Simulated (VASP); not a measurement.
Level of theory: LDA (Ceperley-Alder, Perdew-Zunger), VASP's LDA PAW potentials (set 64) (plane waves; VASP 6.6.1).

A VASP calculation is set up with these files.

File KPOINTS:
```
Regular mesh
0
gamma
5 5 5
```

File POSCAR:
```
NiSe
1
    4.9729300000     2.8711220000     1.1053230000
   -4.9729300000     2.8711220000     1.1053230000
    0.0000000000    -5.7422450000     1.1053230000
Ni Se
3 3
Direct
  0.7374500000   0.9927950000   0.9927950000
  0.9927950000   0.7374500000   0.9927950000
  0.9927950000   0.9927950000   0.7374500000
  0.6141500000   0.2754100000   0.2754100000
  0.2754100000   0.6141500000   0.2754100000
  0.2754100000   0.2754100000   0.6141500000
```

**INCAR**
```
LEPSILON = .FALSE.
ALGO = Normal   ! blocked Davidson
NELM = 100
LREAL = .FALSE.
ISMEAR = -1   ! Fermi-Dirac
IBRION = 8
SYSTEM = NiSe
LCHARG = .FALSE.
ENCUT = 300   ! plane-wave cut-off (eV)
EDIFF = 1E-8
ISIF = 2   ! forces and stress, cell fixed
LMAXMIX = 4
PREC = Accurate
LASPH = .TRUE.   ! aspherical one-centre terms
NSW = 1
SIGMA = 0.136
LWAVE = .FALSE.
```

POTCAR, in this order: Ni Se (LDA.64 set). Program: vasp_std.

### Question
What will the output report for the number of irreducible k-points (NKPTS), largest plane-wave count, number of space-group operations, FFT grid (NGX, NGY, NGZ)?

### Answer

| Quantity | Value |
|---|---|
| number of irreducible k-points (NKPTS) | 19 |
| largest plane-wave count | 1131 |
| number of space-group operations | 6 |
| FFT grid (NGX, NGY, NGZ) | 36 × 36 × 36 |

The structure comes from a computed database's NiSe entry (R3m); how it stands against other phases isn't given here. The cell was not relaxed at this level. The k-mesh is coarse (spacing up to 0.41 per Å, 2π included), so the numbers may not be converged in it. The run is one of a series of settings (EDIFF = 1E-8, IBRION = 8, LEPSILON = .FALSE., NSW = 1 against the base run), some of them coarse on purpose. The run is not spin-polarised, so no magnetic state was tried.
